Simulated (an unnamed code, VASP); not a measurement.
# CF: VASP beside the unnamed code

Wanted: the spread between two codes on one cell, functional and k mesh. The cell is taken from a series of runs on this material, whose earlier steps may have relaxed, scaled, displaced or heated it; both programs get it as it stands.

Main program and level: unnamed code; plane waves, with VASP 6.6.1 beside it; PBEsol.

## Step 1: The structure

The cell holds 12 atoms: 6 C and 6 F. Cell: a = 2.577 Å, b = 2.577 Å, c = 53.100 Å, α = 90.0°, β = 90.0°, γ = 120.0°. Vacuum lies along c.

As a file:

```xyz
12
Lattice="2.5774 0.0000 0.0000 -1.2887 2.2321 0.0000 0.0000 0.0000 53.1000" Properties=species:S:1:pos:R:3
C     0.0000    1.4880   20.9357
C     1.2887    0.7440   20.4425
C     0.0000    1.4880   26.7965
C     1.2887    0.7440   26.3035
C     0.0000    1.4880   32.6575
C     1.2887    0.7440   32.1643
F     0.0000    1.4880   22.2989
F     1.2887    0.7440   19.0790
F     0.0000    1.4880   28.1597
F     1.2887    0.7440   24.9403
F     0.0000    1.4880   34.0210
F     1.2887    0.7440   30.8011
```

## Step 2: VASP: G0W0 gap, PBEsol

Quasiparticle shifts depend on high empty states and on the cores, so they are the hardest test of two PAW sets.

Lines of VASP's logs that name or quote its potential files are left out.

The run reads the wave functions of an earlier VASP run, which isn't shown here.

File INCAR:

```
SYSTEM = CF
PREC = Accurate
ENCUT = 520
ISMEAR = 0
SIGMA = 0.01
LREAL = .FALSE.
GGA = PS
NBANDS = 135
ALGO = EVGW0
NELMGW = 1
ENCUTGW = 28
NOMEGA = 64
PRECFOCK = Fast
NBANDSGW = 41
LWAVE = .FALSE.
LCHARG = .FALSE.
```

File POSCAR:

```
CF
1.0
    2.5773547289      0.0000000000      0.0000000000
   -1.2886773645      2.2320546698      0.0000000000
    0.0000000000      0.0000000000     53.1000000000
C F
6 6
Direct
    0.3333333333      0.6666666667      0.3942698938
    0.6666666667      0.3333333333      0.3849806353
    0.3333333333      0.6666666667      0.5046429822
    0.6666666667      0.3333333333      0.4953570178
    0.3333333333      0.6666666667      0.6150193647
    0.6666666667      0.3333333333      0.6057301062
    0.3333333333      0.6666666667      0.4199420461
    0.6666666667      0.3333333333      0.3593025985
    0.3333333333      0.6666666667      0.5303149179
    0.6666666667      0.3333333333      0.4696850821
    0.3333333333      0.6666666667      0.6406974015
    0.6666666667      0.3333333333      0.5800579539
```

File KPOINTS:

```
Automatic mesh
0
Gamma
6 6 1
0 0 0
```

The projector-augmented-wave data sets are C_GW and F_GW (PBE family, release 64).

Run with:

```sh
> export OMP_NUM_THREADS=3
> mpirun -np 1 vasp_std
```

Numbers of over 12 decimals in the logs are rounded to 6 here.

Log:

```text
[banner, memory and clock lines left out]
running    1 mpi-ranks, on    1 nodes
 distrk:  each k-point on    1 cores,    1 groups
 distr:  one band on    1 cores,    1 groups
 Offloading initialized ...    1 GPUs detected
 POSCAR found type information on POSCAR C F
 POSCAR found :  2 types and      12 ions
|                                                                             |
|               ----> ADVICE to this user running VASP <----                  |
|                                                                             |
|     You enforced a specific xc type in the INCAR file but a different       |
|     [... a line on the potential file left out ...]
|     I HOPE YOU KNOW WHAT YOU ARE DOING!                                     |
|                                                                             |

|                                                                             |
|           W    W    AA    RRRRR   N    N  II  N    N   GGGG   !!!           |
|           W    W   A  A   R    R  NN   N  II  NN   N  G    G  !!!           |
|           W    W  A    A  R    R  N N  N  II  N N  N  G       !!!           |
|           W WW W  AAAAAA  RRRRR   N  N N  II  N  N N  G  GGG   !            |
|           WW  WW  A    A  R   R   N   NN  II  N   NN  G    G                |
|           W    W  A    A  R    R  N    N  II  N    N   GGGG   !!!           |
|                                                                             |
|     The default for ENCUTGWSOFT is different in this version of VASP.       |
|     please manually set ENCUTGWSOFT =28 in the INCAR file.                  |
|                                                                             |

 LDA part: xc-table for (Slater+PW92), standard interpolation
 found WAVECAR, reading the header
|                                                                             |
|           W    W    AA    RRRRR   N    N  II  N    N   GGGG   !!!           |
|           W    W   A  A   R    R  NN   N  II  NN   N  G    G  !!!           |
|           W    W  A    A  R    R  N N  N  II  N N  N  G       !!!           |
|           W WW W  AAAAAA  RRRRR   N  N N  II  N  N N  G  GGG   !            |
|           WW  WW  A    A  R   R   N   NN  II  N   NN  G    G                |
|           W    W  A    A  R    R  N    N  II  N    N   GGGG   !!!           |
|                                                                             |
|     One of the lattice vectors is very long (>50 A), but AMIN is rather     |
|     large. This can spoil convergence since charge sloshing might occur     |
|     along the long lattice vector. If problems with convergence are         |
|     observed, try to decrease AMIN to a smaller value (e.g. 0.01).          |
|     Note: This warning only applies if the self-consistency cycle is        |
|     used.                                                                   |
|                                                                             |

 POSCAR, INCAR and KPOINTS ok, starting setup
 FFT: planning ... GRIDC
 FFT: planning ... GRID_SOFT
 FFT: planning ... GRID
 reading WAVECAR
 the WAVECAR file was read successfully
 initial charge from wavefunction

 The Fermi energy was updated, please check that it is located mid-gap
 values below the HOMO (VB) or above the LUMO (CB) will cause erroneous energies
 E-fermi :  -2.7587

 calculate exact exchange contribution
 the WAVEDER file was read successfully
energies w=
    0.000    0.000    0.660    0.000    1.318    0.000    1.974    0.000
    2.625    0.000    3.272    0.000    3.912    0.000    4.544    0.000
    5.170    0.000    5.787    0.000    6.396    0.000    6.996    0.000
    7.588    0.000    8.173    0.000    8.750    0.000    9.321    0.000
    9.885    0.000   10.445    0.000   10.999    0.000   11.551    0.000
   12.099    0.000   12.647    0.000   13.194    0.000   13.741    0.000
   14.291    0.000   14.845    0.000   15.403    0.000   15.967    0.000
   16.540    0.000   17.122    0.000   17.715    0.000   18.322    0.000
   18.945    0.000   19.585    0.000   20.246    0.000   20.931    0.000
   21.642    0.000   22.384    0.000   23.160    0.000   23.976    0.000
   24.837    0.000   25.749    0.000   26.719    0.000   27.755    0.000
   28.869    0.000   30.070    0.000   31.375    0.000   32.799    0.000
   34.362    0.000   36.091    0.000   38.015    0.000   40.175    0.000
   42.620    0.000   45.413    0.000   48.639    0.000   52.410    0.000
   56.878    0.000   62.258    0.000   68.862    0.000   77.158    0.000
   87.882    0.000  102.271    0.000  122.561    0.000  153.262    0.000
 responsefunction array rank=     120
 LDA part: xc-table for (Slater+PW92), standard interpolation

 allocating  64 responsefunctions rank=   120
 shmem allocating  64 responsefunctions rank=   120
 response function shared by NCSHMEM nodes    1
 Doing            64  frequencies on each core in blocks of            64
NQ=   1    0.0000    0.0000    0.0000,
|.........|.........|.........|.........|.........|.........|.........|.........
 performed        319000 updates of chi_q(r,r)
 total number of BLAS operations          5.18 Gflops
NQ=   2    0.1667    0.0000    0.0000,
|.........|.........|.........|.........|.........|.........|.........|.........
 performed        893000 updates of chi_q(r,r)
 total number of BLAS operations         45.79 Gflops
NQ=   3    0.3333    0.0000    0.0000,
|.........|.........|.........|.........|.........|.........|.........|.........
 performed       1467000 updates of chi_q(r,r)
 total number of BLAS operations        105.51 Gflops
NQ=   4    0.5000    0.0000    0.0000,
|.........|.........|.........|.........|.........|.........|.........|.........
 performed       1897000 updates of chi_q(r,r)
 total number of BLAS operations        155.11 Gflops
NQ=   5    0.1667    0.1667    0.0000,
|.........|.........|.........|.........|.........|.........|.........|.........
 performed       2471000 updates of chi_q(r,r)
 total number of BLAS operations        198.35 Gflops
NQ=   6    0.3333    0.1667    0.0000,
|.........|.........|.........|.........|.........|.........|.........|.........
 performed       3111000 updates of chi_q(r,r)
 total number of BLAS operations        257.05 Gflops
NQ=   7    0.3333    0.3333    0.0000,
|.........|.........|.........|.........|.........|.........|.........|.........
 performed       3486000 updates of chi_q(r,r)
 total number of BLAS operations        294.03 Gflops
 resolving degeneracies of screened two electron integrals

 calculate QP shifts <psi_nk| G(iteration)W_0 |psi_nk>: iteration 1
 entering main loop
```

From OUTCAR (step 2):

```text
ion  position               nearest neighbor table
   1  0.333  0.667  0.394-   7 1.36   2 1.57   2 1.57   2 1.57
   2  0.667  0.333  0.385-   8 1.36   1 1.57   1 1.57   1 1.57
   3  0.333  0.667  0.505-   9 1.36   4 1.57   4 1.57   4 1.57
   4  0.667  0.333  0.495-  10 1.36   3 1.57   3 1.57   3 1.57
   5  0.333  0.667  0.615-  11 1.36   6 1.57   6 1.57   6 1.57
   6  0.667  0.333  0.606-  12 1.36   5 1.57   5 1.57   5 1.57
   7  0.333  0.667  0.420-   1 1.36
   8  0.667  0.333  0.359-   2 1.36
   9  0.333  0.667  0.530-   3 1.36
  10  0.667  0.333  0.470-   4 1.36
  11  0.333  0.667  0.641-   5 1.36
  12  0.667  0.333  0.580-   6 1.36

  LATTYP: Found a hexagonal cell.
 ALAT       =     2.5773547289
 C/A-ratio  =    20.6025190885

 Subroutine GETGRP returns: Found 12 space group operations
 (whereof 12 operations were pure point group operations)

The static configuration has the point symmetry D_3d.

 Found      7 irreducible k-points:

   k-points           NKPTS =      7   k-points in BZ     NKDIM =     36   number of bands    NBANDS=    135

   dimension x,y,z NGX =    20 NGY =   20 NGZ =  400
   dimension x,y,z NGXF=    40 NGYF=   40 NGZF=  800

   ENCUT  =  520.0 eV  38.22 Ry    6.18 a.u.   4.79  4.79 98.73*2*pi/ulx,y,z

   NELECT =      66.0000    total number of electrons

  energy-cutoff  :      520.00
  volume of cell :      305.47
      direct lattice vectors                 reciprocal lattice vectors
     2.577354729  0.000000000  0.000000000     0.387994710  0.224008850 -0.000000000
    -1.288677365  2.232054670  0.000000000     0.000000000  0.448017700  0.000000000
     0.000000000  0.000000000 53.100000000     0.000000000 -0.000000000  0.018832392

 k-points in reciprocal lattice and weights: Automatic mesh
   0.00000000  0.00000000  0.00000000       0.028
   0.16666667  0.00000000  0.00000000       0.167
   0.33333333  0.00000000  0.00000000       0.167
   0.50000000  0.00000000  0.00000000       0.083
   0.16666667  0.16666667  0.00000000       0.167
   0.33333333  0.16666667  0.00000000       0.333
   0.33333333  0.33333333  0.00000000       0.056

 E-fermi :  -2.7587

 QP shifts <psi_nk| G(iteration)W_0 |psi_nk>: iteration 1
 for sc-GW calculations column KS-energies equals QP-energies in previous step
 and V_xc(KS)=  KS-energies - (<T + V_ion + V_H > + <T+V_H+V_ion>^1  + <V_x>^1)
 k-point   1 :       0.0000    0.0000    0.0000
  band No.  KS-energies  QP-energies   sigma(KS)   V_xc(KS)     V^pw_x(r,r')   Z            occupation Imag(sigma)
    ...
     30      -4.1902      -5.7341     -21.5691     -19.8020     -24.3975       0.8737       2.0000       0.0429
     31      -4.1902      -5.7341     -21.5691     -19.8020     -24.3975       0.8737       2.0000       0.0429
     32      -4.1853      -5.6985     -21.5499     -19.8176     -24.4150       0.8735       2.0000       0.0432
     33      -4.1853      -5.6985     -21.5499     -19.8176     -24.4150       0.8735       2.0000       0.0432
     34      -1.3321       1.2301     -12.7494     -15.6598      -9.9684       0.8803       0.0000      -0.0383
     35      -1.1430       1.5235     -12.9637     -15.9957     -10.2265       0.8794       0.0000      -0.0384
     36      -0.9283       1.7924     -13.4224     -16.5253     -10.6214       0.8768       0.0000      -0.0398
     37       3.2274       6.4758     -12.2302     -15.9668      -9.3398       0.8693       0.0000      -0.0452
    ...

 k-point   2 :       0.1667    0.0000    0.0000
  band No.  KS-energies  QP-energies   sigma(KS)   V_xc(KS)     V^pw_x(r,r')   Z            occupation Imag(sigma)
    ...
     30      -5.6545      -7.9588     -23.2113     -20.5398     -26.5228       0.8625       2.0000       0.0557
     31      -4.7517      -6.6390     -22.5473     -20.3757     -25.6395       0.8691       2.0000       0.0483
     32      -4.7404      -6.6832     -22.6381     -20.4055     -25.6792       0.8702       2.0000       0.0478
     33      -4.7318      -6.6380     -22.6252     -20.4340     -25.7092       0.8700       2.0000       0.0481
     34      -0.2173       2.5058     -13.1819     -16.2907     -10.3494       0.8759       0.0000      -0.0415
     35      -0.0574       2.7699     -13.3016     -16.5299     -10.5080       0.8758       0.0000      -0.0418
     36       0.1266       3.0025     -13.6560     -16.9533     -10.7962       0.8722       0.0000      -0.0433
     37       3.3880       6.3402     -11.3123     -14.6898      -8.3758       0.8741       0.0000      -0.0464
    ...

 k-point   3 :       0.3333    0.0000    0.0000
  band No.  KS-energies  QP-energies   sigma(KS)   V_xc(KS)     V^pw_x(r,r')   Z            occupation Imag(sigma)
    ...
     30      -7.6116     -10.6218     -24.1774     -20.6214     -28.0360       0.8465       2.0000       0.0750
     31      -5.4400      -7.8189     -23.8288     -21.0718     -27.2194       0.8629       2.0000       0.0553
     32      -5.4215      -7.8561     -23.9360     -21.1179     -27.2758       0.8639       2.0000       0.0547
     33      -5.4054      -7.7998     -23.9334     -21.1616     -27.3196       0.8638       2.0000       0.0551
     34       0.7981       3.6283     -12.3453     -15.5839      -9.3743       0.8739       0.0000      -0.0440
     35       0.8529       3.7349     -12.3291     -15.6285      -9.3975       0.8735       0.0000      -0.0438
     36       0.9096       3.7697     -12.4126     -15.6923      -9.4318       0.8721       0.0000      -0.0444
     37       3.9899       7.0340     -12.8720     -16.3947      -9.5012       0.8641       0.0000      -0.0584
    ...

 k-point   4 :       0.5000    0.0000    0.0000
  band No.  KS-energies  QP-energies   sigma(KS)   V_xc(KS)     V^pw_x(r,r')   Z            occupation Imag(sigma)
    ...
     30      -7.8626     -11.4814     -26.9762     -22.6630     -31.1777       0.8390       2.0000       0.0825
     31      -5.6912      -8.2305     -24.2057     -21.2590     -27.6971       0.8617       2.0000       0.0574
     32      -5.6690      -8.2635     -24.3175     -21.3102     -27.7583       0.8628       2.0000       0.0568
     33      -5.6499      -8.2015     -24.3177     -21.3592     -27.8062       0.8625       2.0000       0.0572
     34       1.1010       3.8772     -11.0795     -14.2510      -8.0067       0.8753       0.0000      -0.0443
     35       1.1208       3.9425     -11.0423     -14.2630      -8.0140       0.8761       0.0000      -0.0440
     36       1.1388       3.9260     -11.0944     -14.2800      -8.0254       0.8749       0.0000      -0.0444
     37       4.5486       7.8019     -12.8720     -16.6497      -9.4114       0.8612       0.0000      -0.0646
    ...

[... 3 further parts left out ...]
```

[end of part 1 of 2]

[Lines on the potential files, build, host, timing and source positions are cut from VASP's logs without a mark.]

[Logs are printed without paths, hosts, clocks, repeated set-up lines and the standing remarks that a program may print on its own settings, such as how far it seeks lower states.]

[Hosts, paths, dates, database ids (printed as entryN), source tags and the programs' standing remarks are cut or masked in the printed files.]

[VASP runs that did not converge can be left out without a line of their own.]
